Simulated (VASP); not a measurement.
Input:

```yaml
crystal:
  lattice:
    - [0.00000, 2.15085, 2.15085]
    - [2.16711, -0.01625, 2.16711]
    - [2.16711, 2.16711, -0.01625]
  atoms:
    - { symbol: Ti, position: [0.00000, 0.00000, 0.00000] }
    - { symbol: C, position: [0.50000, 0.50000, 0.50000] }
```

Level of theory: PBE GGA, VASP's PBE PAW potentials (set 64) (plane waves; VASP). Settings: 600 eV cut-off, 14×14×14 Γ-centred mesh, first-order Methfessel-Paxton smearing of 0.10 eV, potentials Ti_sv C.

Task: Give the stress tensor in GPa (positive for a compressed cell).

Result: 
```
-0.12   0.00   0.00
 0.00  -0.09   2.53
 0.00   2.53  -0.09
```
The pressure is its mean diagonal, -0.10 GPa.

The compound is TiC in the rock salt structure. This cell was strained or had an atom moved on purpose.
